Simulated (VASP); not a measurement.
# LuSb (zincblende type (invented)) (I-4m2) in VASP: further runs

Runs on LuSb (zincblende type (invented)). Level: PBEsol. Tasks: single point.

Everything below comes from runs of VASP 6.6.1. Logs are shortened: lines on timing, memory, paths and dates and some standing lists are left out, and cuts for length are marked.

### 1 The cell of the first run

The structure is tetragonal, space group I-4m2 (No. 119). The conventional cell has a = 4.772 Å, b = 4.772 Å, c = 6.714 Å, α = 90.00°, β = 90.00°, γ = 90.00°. Within 3.8 Å of Lu (site symmetry -4m2) lie 4 Sb at 2.92 Å. Within 3.8 Å of Sb (site symmetry -4m2) lie 4 Lu at 2.92 Å.

### 2 Single point, PBEsol (strain zz of -0.005)

File INCAR:

```
SYSTEM = LuSb
PREC = Accurate
ENCUT = 520
EDIFF = 1E-6
ISMEAR = 0
SIGMA = 0.01
LREAL = .False.
LASPH = .True.
NELM = 60
ALGO = Normal
ISIF = 2
LWAVE = .False.
LCHARG = .False.
GGA = PS
NBANDS = 22
```

File KPOINTS:

```
regular mesh
0
Gamma
  6 6 6
  0 0 0
```

File POSCAR:

```
LuSb
1.0
    0.0000000000      3.3740701340      3.3571997833
    3.3740701340      0.0000000000      3.3571997833
    3.3740701340      3.3740701340      0.0000000000
Lu Sb
1 1
Direct
    0.0000000000      0.0000000000      0.0000000000
    0.2500000000      0.2500000000      0.2500000000
```

Potentials or basis: VASP PAW PBE potentials, release 64 (Lu, Sb).

Started as:

```bash
$ cat potpaw_PBE.64/Lu/POTCAR potpaw_PBE.64/Sb/POTCAR > POTCAR
$ mpirun -np 1 vasp_std > vasp.out
```

OUTCAR:

```text
SYSTEM = LuSb
   PREC = Accurate
   ENCUT = 520
   EDIFF = 1E-6
   ISMEAR = 0
   LREAL = .False.
   LASPH = .True.
   NELM = 60
   ISIF = 2
   GGA = PS

 ion  position               nearest neighbor table
   1  0.000  0.000  0.000-   2 2.92   2 2.92   2 2.92   2 2.92
   2  0.250  0.250  0.250-   1 2.92   1 2.92   1 2.92   1 2.92

  LATTYP: Found a body centered tetragonal cell.
 ALAT       =     4.7716557439
 C/A-ratio  =     1.4071424945

  Lattice vectors:

 A1 = (   0.0000000000,  -3.3740701340,  -3.3571997833)
 A2 = (   0.0000000000,   3.3740701340,  -3.3571997833)
 A3 = (   3.3740701340,   0.0000000000,   3.3571997833)

Analysis of symmetry for initial positions (statically):
=====================================================================
 Subroutine PRICEL returns:
 Original cell was already a primitive cell.

 Routine SETGRP: Setting up the symmetry group for a
 body centered tetragonal supercell.

 Subroutine GETGRP returns: Found  8 space group operations
 (whereof  8 operations were pure point group operations)
 out of a pool of 16 trial point group operations.

The static configuration has the point symmetry D_2d.

Analysis of symmetry for dynamics (positions and initial velocities):
=====================================================================
 Subroutine PRICEL returns:
 Original cell was already a primitive cell.

 Routine SETGRP: Setting up the symmetry group for a
 body centered tetragonal supercell.

 Subroutine GETGRP returns: Found  8 space group operations
 (whereof  8 operations were pure point group operations)
 out of a pool of 16 trial point group operations.

The dynamic configuration has the point symmetry D_2d.

 Subroutine INISYM returns: Found  8 space group operations
 (whereof  8 operations are pure point group operations),
 and found     1 'primitive' translations

----------------------------------------------------------------------------------------

                                     Primitive cell

  volume of cell :      76.4391

  direct lattice vectors                    reciprocal lattice vectors
     0.000000000  3.374070134  3.357199783    -0.148188977  0.148188977  0.148933645
     3.374070134  0.000000000  3.357199783     0.148188977 -0.148188977  0.148933645
     3.374070134  3.374070134  0.000000000     0.148188977  0.148188977 -0.148933645

  length of vectors
     4.759741553  4.759741553  4.771655744     0.257101490  0.257101490  0.257101490

  position of ions in fractional coordinates (direct lattice)
     0.000000000  0.000000000  0.000000000
     0.250000000  0.250000000  0.250000000

  ion indices of the primitive-cell ions
   primitive index   ion index
                 1           1
                 2           2

----------------------------------------------------------------------------------------

 KPOINTS: regular mesh

Automatic generation of k-mesh.
 Grid dimensions read from file:
 generate k-points for:    6    6    6

 Generating k-lattice:

  Cartesian coordinates                     Fractional coordinates (reciprocal lattice)
    -0.024698163  0.024698163  0.024822274     0.166666667  0.000000000  0.000000000
     0.024698163 -0.024698163  0.024822274     0.000000000  0.166666667  0.000000000
     0.024698163  0.024698163 -0.024822274     0.000000000  0.000000000  0.166666667

  Length of vectors
     0.042850248  0.042850248  0.042850248

  Shift w.r.t. Gamma in fractional coordinates (k-lattice)
     0.000000000  0.000000000  0.000000000

 Subroutine IBZKPT returns following result:
 ===========================================

 Found     30 irreducible k-points:

 Following reciprocal coordinates:
            Coordinates               Weight
  0.000000  0.000000  0.000000      1.000000
  0.166667  0.000000  0.000000      8.000000
  0.333333  0.000000  0.000000      8.000000
  0.500000 -0.000000  0.000000      4.000000
  0.166667  0.166667  0.000000      2.000000
  0.333333  0.166667  0.000000      8.000000
[... 16 lines left out ...]
  0.333333  0.000000  0.333333      4.000000
  0.500000 -0.000000  0.333333     16.000000
 [... further k-points ...]
   k-points           NKPTS =     30   k-points in BZ     NKDIM =     30   number of bands    NBANDS=     22
   number of dos      NEDOS =    301   number of ions     NIONS =      2
   total plane-waves  NPLWV =  46656
   dimension x,y,z NGX =    36 NGY =   36 NGZ =   36
   dimension x,y,z NGXF=    72 NGYF=   72 NGZF=   72
   ions per type =               1   1
   NGX,Y,Z   is equivalent  to a cutoff of  12.57, 12.57, 12.54 a.u.
   NGXF,Y,Z  is equivalent  to a cutoff of  25.15, 25.15, 25.09 a.u.
 SYSTEM =  LuSb
   PREC   = accura    normal or accurate (medium, high low for compatibility)
   ISTART =      0    job   : 0-new  1-cont  2-samecut
   ICHARG =      2    charge: 1-file 2-atom 10-const
   ISPIN  =      1    spin polarized calculation?
   LNONCOLLINEAR =      F non collinear calculations
   LSORBIT =      F    spin-orbit coupling
   LASPH  =      T    aspherical Exc in radial PAW
   ENCUT  =  520.0 eV  38.22 Ry    6.18 a.u.   8.85  8.85  8.87*2*pi/ulx,y,z
   NELM   =     60;   NELMIN=  2; NELMDL= -5     # of ELM steps
   EDIFF  = 0.1E-05   stopping-criterion for ELM
   LREAL  =      F    real-space projection
   EDIFFG = 0.1E-04   stopping-criterion for IOM
   NSW    =      0    number of steps for IOM
   IBRION =     -1    ionic relax: 0-MD 1-quasi-New 2-CG
   NFREE  =      0    steps in history (QN), initial steepest desc. (CG)
   ISIF   =      2    stress and relaxation
   ISYM   =      2    0-nonsym 1-usesym 2-fastsym
   POTIM  = 0.5000    time-step for ionic-motion
   TEBEG  =    0.0;   TEEND  =   0.0 temperature during run
   PSTRESS=    0.0 pullay stress
   NELECT =      30.0000    total number of electrons
   NUPDOWN=      -1.0000    fix difference up-down
   EMIN   =  10.00;   EMAX   =-10.00  energy-range for DOS
   EFERMI =   0.00;   METHOD = LEGACY
   ISMEAR =     0;   SIGMA  =   0.01  broadening in eV -4-tet -1-fermi 0-gaus
   EFERMI_NEDOS =   21; number of points for ismear=-14 and -15
   IALGO  =     38    algorithm
   IMIX   =      4    mixing-type and parameters
     AMIX     =   0.40;   BMIX     =  1.00
     AMIX_MAG =   1.60;   BMIX_MAG =  1.00
  volume/ion in A,a.u.               =      38.22       257.92
  Fermi-wavevector in a.u.,A,eV,Ry     =   1.198607  2.265039 19.546927  1.436659
  Thomas-Fermi vector in A             =   2.334491
   LORBIT       =      0    0 simple, 1 ext, 2 COOP (PROOUT), +10 PAW based schemes
   GGA     = PS    functional components
   LHFCALC =     F    Hartree Fock is set to
   AEXX    =    0.0000 exact exchange contribution
   IVDW    =     0    specifies the selected vdW correction
   LEPSILON=     F    determine dielectric tensor
   LRPA    =     F    only Hartree local field effects (RPA)
 non-spin polarized calculation
 Gauss-broadening in eV      SIGMA  =   0.01
  energy-cutoff  :      520.00
  volume of cell :       76.44
 maximum number of plane-waves:      2085
   NGX = 17   NGY = 17   NGZ = 17

 number of electron      29.9999999 magnetization

 Free energy of the ion-electron system (eV)
  ---------------------------------------------------
  ext. energy  EPLUGINS =         0.00000000
  ---------------------------------------------------
  free energy    TOTEN  =       -10.34727996 eV

  energy without entropy =      -10.34727996  energy(sigma->0) =      -10.34727996

 E-fermi :   1.5266     XC(G=0):  -8.7709

 val. band max:        1.4665905269   @ k =   0.5000   0.0000   0.5000
 cond. band min:       2.8784959297   @ k =   0.5000   0.0000   0.5000
 fundamental gap:      1.4119054027
 Fermi energy:         1.5265567488

 k-point     1 :       0.0000    0.0000    0.0000
  band No.  band energies     occupation
      1     -54.3559      2.00000
      2     -25.0078      2.00000
      3     -25.0054      2.00000
      4     -25.0054      2.00000
      5      -6.8455      2.00000
      6      -2.9981      2.00000
[... 14 lines left out ...]
     21       8.2344      0.00000
     22       8.8714      0.00000

 k-point     2 :       0.1667    0.0000    0.0000
  band No.  band energies     occupation
      1     -54.3558      2.00000
      2     -25.0121      2.00000
      3     -25.0075      2.00000
      4     -25.0062      2.00000
      5      -6.6769      2.00000
      6      -2.9974      2.00000
[... 14 lines left out ...]
     21       8.0236      0.00000
     22       8.5047      0.00000

 k-point     3 :       0.3333    0.0000    0.0000
  band No.  band energies     occupation
      1     -54.3557      2.00000
      2     -25.0230      2.00000
      3     -25.0094      2.00000
      4     -25.0080      2.00000
      5      -6.3003      2.00000
      6      -2.9952      2.00000
[... 14 lines left out ...]
     21       6.9611      0.00000
     22       9.0189      0.00000

 k-point     4 :       0.5000   -0.0000    0.0000
  band No.  band energies     occupation
      1     -54.3556      2.00000
      2     -25.0286      2.00000
      3     -25.0103      2.00000
      4     -25.0089      2.00000
      5      -6.0861      2.00000
      6      -2.9953      2.00000
[... 14 lines left out ...]
     21       6.3168      0.00000
     22      10.5357      0.00000

 k-point     5 :       0.1667    0.1667    0.0000
  band No.  band energies     occupation
      1     -54.3558      2.00000
      2     -25.0135      2.00000
      3     -25.0074      2.00000
      4     -25.0074      2.00000
      5      -6.6189      2.00000
      6      -2.9979      2.00000
[... 417 lines left out ...]
 k-point    22 :      -0.3333    0.5000    0.1667
  band No.  band energies     occupation
      1     -54.3555      2.00000
      2     -25.0282      2.00000
      3     -25.0159      2.00000
      4     -25.0134      2.00000
      5      -5.8087      2.00000
      6      -3.0046      2.00000
[... 14 lines left out ...]
     21       9.4293      0.00000
     22       9.4667      0.00000

 k-point    23 :       0.3333    0.0000    0.3333
  band No.  band energies     occupation
      1     -54.3556      2.00000
      2     -25.0225      2.00000
      3     -25.0139      2.00000
      4     -25.0113      2.00000
      5      -6.1089      2.00000
      6      -2.9975      2.00000
[... 14 lines left out ...]
     21       7.8747      0.00000
     22       9.1542      0.00000

 k-point    24 :       0.5000   -0.0000    0.3333
  band No.  band energies     occupation
      1     -54.3555      2.00000
      2     -25.0261      2.00000
      3     -25.0160      2.00000
      4     -25.0128      2.00000
      5      -5.8872      2.00000
      6      -3.0014      2.00000
[... 14 lines left out ...]
     21       8.7679      0.00000
     22       9.4325      0.00000

 [... further k-points ...]
[... 5 lines left out ...]
  --------------------------------------------------------------------------------------
  -------------------------------------------------------------------------------------
  Total        0.2184283      0.2184283      0.2245148      0.0000000     -0.0000000     -0.0000000
  in kB        4.5782980      4.5782980      4.7058720      0.0000000     -0.0000000     -0.0000000
  external PRESSURE =       4.6208227 kB  Pullay stress =       0.0000000 kB

 VOLUME and BASIS-vectors are now :
 -----------------------------------------------------------------------------
  energy-cutoff  :      520.00
  volume of cell :       76.44
      direct lattice vectors                 reciprocal lattice vectors
     0.000000000  3.374070134  3.357199783    -0.148188977  0.148188977  0.148933645
     3.374070134  0.000000000  3.357199783     0.148188977 -0.148188977  0.148933645
     3.374070134  3.374070134  0.000000000     0.148188977  0.148188977 -0.148933645

 POSITION                                       TOTAL-FORCE (eV/Angst)
 -----------------------------------------------------------------------------------
      0.00000      0.00000      0.00000         0.000000      0.000000      0.000000
      1.68704      1.68704      1.67860        -0.000000     -0.000000      0.000000
 -----------------------------------------------------------------------------------
    total drift:                                0.000000      0.000000      0.000000

  FREE ENERGIE OF THE ION-ELECTRON SYSTEM (eV)
  ---------------------------------------------------
  free  energy   TOTEN  =       -10.3472799566 eV

  energy  without entropy=      -10.3472799566  energy(sigma->0) =      -10.34727996
```

Run time: 24 s. Hardware: 1 thread of AMD EPYC 9R45 (Zen 5), shared host; peak memory 0.21 GiB.

What came out:

```yaml
Free_energy: -10.3473 eV
Pressure: 0.5 GPa
Band_gap_on_the_k_mesh: 1.41 eV
```

Caveat: the cell differs from its parent crystal (strain zz of -0.005); the PAW data sets were made with another functional, which shifts forces and pressure a little; spin-orbit coupling is left out, which moves the levels of the heavy elements. A k mesh can miss the band edges.

### 3 Single point, PBEsol (strain zz of +0.005)

File INCAR:

```
SYSTEM = LuSb
PREC     = Accurate       ! precision mode
ENCUT    = 520            ! plane-wave cutoff, eV
EDIFF    = 1E-7           ! SCF threshold, eV
ISMEAR   = 0              ! smearing method
SIGMA    = 0.01           ! smearing width, eV
LREAL    = .FALSE.        ! projectors in reciprocal space
LASPH    = .TRUE.         ! aspherical terms in the spheres
NELM     = 80             ! most SCF steps
ALGO     = Normal         ! electronic algorithm
ISIF     = 2              ! what is computed and relaxed
LWAVE    = .FALSE.        ! write WAVECAR
LCHARG   = .FALSE.        ! write CHGCAR
GGA      = PS             ! functional
NBANDS   = 22             ! bands
```

File KPOINTS:

```
Automatic mesh
0
G
  6 6 6
  0 0 0
```

File POSCAR:

```
LuSb
1.0
    0.0000000000      3.3740701340      3.3909404847
    3.3740701340      0.0000000000      3.3909404847
    3.3740701340      3.3740701340      0.0000000000
Lu Sb
1 1
Direct
    0.0000000000      0.0000000000      0.0000000000
    0.2500000000      0.2500000000      0.2500000000
```

Potentials or basis: VASP PAW PBE potentials, release 64 (Lu, Sb).

Started as:

```bash
$ cat potpaw_PBE.64/Lu/POTCAR potpaw_PBE.64/Sb/POTCAR > POTCAR
$ mpirun -np 1 vasp_std > vasp.out
```

OUTCAR:

```text
SYSTEM = LuSb
   PREC = Accurate
   ENCUT = 520
   EDIFF = 1E-7
   ISMEAR = 0
   LREAL = .FALSE.
   LASPH = .TRUE.
   NELM = 80
   ISIF = 2
   GGA = PS

 ion  position               nearest neighbor table
   1  0.000  0.000  0.000-   2 2.93   2 2.93   2 2.93   2 2.93
   2  0.250  0.250  0.250-   1 2.93   1 2.93   1 2.93   1 2.93

  LATTYP: Found a body centered tetragonal cell.
 ALAT       =     4.7716557439
 C/A-ratio  =     1.4212846302

  Lattice vectors:

 A1 = (  -3.3740701340,   0.0000000000,   3.3909404847)
 A2 = (   3.3740701340,   0.0000000000,   3.3909404847)
 A3 = (   0.0000000000,   3.3740701340,  -3.3909404847)

Analysis of symmetry for initial positions (statically):
=====================================================================
 Subroutine PRICEL returns:
 Original cell was already a primitive cell.

 Routine SETGRP: Setting up the symmetry group for a
 body centered tetragonal supercell.

 Subroutine GETGRP returns: Found  8 space group operations
 (whereof  8 operations were pure point group operations)
 out of a pool of 16 trial point group operations.

The static configuration has the point symmetry D_2d.
[... 152 lines left out ...]

 Free energy of the ion-electron system (eV)
  ---------------------------------------------------
  ext. energy  EPLUGINS =         0.00000000
  ---------------------------------------------------
  free energy    TOTEN  =       -10.34788149 eV

  energy without entropy =      -10.34788149  energy(sigma->0) =      -10.34788149

 E-fermi :   1.5861     XC(G=0):  -8.7290

 val. band max:        1.4122953816   @ k =   0.5000   0.5000   0.0000
 cond. band min:       2.8329893755   @ k =   0.5000   0.5000   0.0000
 fundamental gap:      1.4206939939
 Fermi energy:         1.5861189968

 k-point     1 :       0.0000    0.0000    0.0000
  band No.  band energies     occupation
      1     -54.4381      2.00000
      2     -25.0863      2.00000
      3     -25.0863      2.00000
      4     -25.0838      2.00000
      5      -6.8715      2.00000
      6      -3.0760      2.00000
[... 589 lines left out ...]
     21       8.6497      0.00000
     22       9.3045      0.00000

 [... further k-points ...]
[... 5 lines left out ...]
  --------------------------------------------------------------------------------------
  -------------------------------------------------------------------------------------
  Total       -0.0611505     -0.0611505     -0.0710302      0.0000000      0.0000000     -0.0000000
  in kB       -1.2689720     -1.2689720     -1.4739933      0.0000000      0.0000000     -0.0000000
  external PRESSURE =      -1.3373124 kB  Pullay stress =       0.0000000 kB

 VOLUME and BASIS-vectors are now :
 -----------------------------------------------------------------------------
  energy-cutoff  :      520.00
  volume of cell :       77.21
      direct lattice vectors                 reciprocal lattice vectors
     0.000000000  3.374070134  3.390940485    -0.148188977  0.148188977  0.147451718
     3.374070134  0.000000000  3.390940485     0.148188977 -0.148188977  0.147451718
     3.374070134  3.374070134  0.000000000     0.148188977  0.148188977 -0.147451718

 POSITION                                       TOTAL-FORCE (eV/Angst)
 -----------------------------------------------------------------------------------
      0.00000      0.00000      0.00000         0.000000      0.000000      0.000000
      1.68704      1.68704      1.69547        -0.000000     -0.000000     -0.000000
 -----------------------------------------------------------------------------------
    total drift:                                0.000000      0.000000      0.000000

  FREE ENERGIE OF THE ION-ELECTRON SYSTEM (eV)
  ---------------------------------------------------
  free  energy   TOTEN  =       -10.3478814854 eV

  energy  without entropy=      -10.3478814854  energy(sigma->0) =      -10.34788149
```

OSZICAR:

```text
N       E                     dE             d eps       ncg     rms          rms(c)
DAV:   1     0.160404474840E+03    0.16040E+03   -0.11805E+04  1712   0.378E+03
DAV:   2     0.358665759365E+01   -0.15682E+03   -0.14893E+03  1452   0.482E+02
DAV:   3    -0.101145481861E+02   -0.13701E+02   -0.13550E+02  1566   0.916E+01
DAV:   4    -0.108759447723E+02   -0.76140E+00   -0.75747E+00  2150   0.178E+01
DAV:   5    -0.108933294123E+02   -0.17385E-01   -0.17380E-01  1748   0.250E+00    0.556E+00
DAV:   6    -0.104120852283E+02    0.48124E+00   -0.81760E-01  2282   0.134E+01    0.302E+00
DAV:   7    -0.103456659197E+02    0.66419E-01   -0.33445E-01  1914   0.308E+00    0.111E+00
DAV:   8    -0.103474506986E+02   -0.17848E-02   -0.45608E-02  2040   0.234E+00    0.267E-01
DAV:   9    -0.103477186841E+02   -0.26799E-03   -0.16203E-03  2076   0.505E-01    0.121E-01
DAV:  10    -0.103478588255E+02   -0.14014E-03   -0.26274E-04  1828   0.163E-01    0.382E-02
DAV:  11    -0.103478815777E+02   -0.22752E-04   -0.90906E-05  1536   0.549E-02    0.148E-02
DAV:  12    -0.103478821285E+02   -0.55086E-06   -0.60491E-06  1924   0.276E-02    0.464E-03
DAV:  13    -0.103478814038E+02    0.72471E-06   -0.44415E-06  2074   0.193E-02    0.330E-03
DAV:  14    -0.103478814854E+02   -0.81634E-07   -0.44491E-07  1492   0.461E-03
   1 F= -.10347881E+02 E0= -.10347881E+02  d E =-.314265-135
```

stdout:

```text
POSCAR found type information on POSCAR LuSb
 POSCAR found :  2 types and       2 ions
 scaLAPACK will be used
 -----------------------------------------------------------------------------
|                                                                             |
|                                                                             |
|     You enforced a specific xc type in the INCAR file but a different       |
|     I HOPE YOU KNOW WHAT YOU ARE DOING!                                     |
|                                                                             |
 -----------------------------------------------------------------------------

 LDA part: xc-table for (Slater+PW92), standard interpolation
 POSCAR, INCAR and KPOINTS ok, starting setup
 FFT: planning ... GRIDC
 FFT: planning ... GRID_SOFT
 FFT: planning ... GRID
 WAVECAR not read
 entering main loop
```

It took 27 s on 1 thread of AMD EPYC 9R45 (Zen 5), shared host; peak memory 0.21 GiB.

Results:

- Free energy: -10.3479 eV
- Pressure: -0.1 GPa
- Band gap on the k mesh: 1.42 eV

Caveat: the cell differs from its parent crystal (strain zz of +0.005); the PAW data sets were made with another functional, which shifts forces and pressure a little; spin-orbit coupling is left out, which moves the levels of the heavy elements.
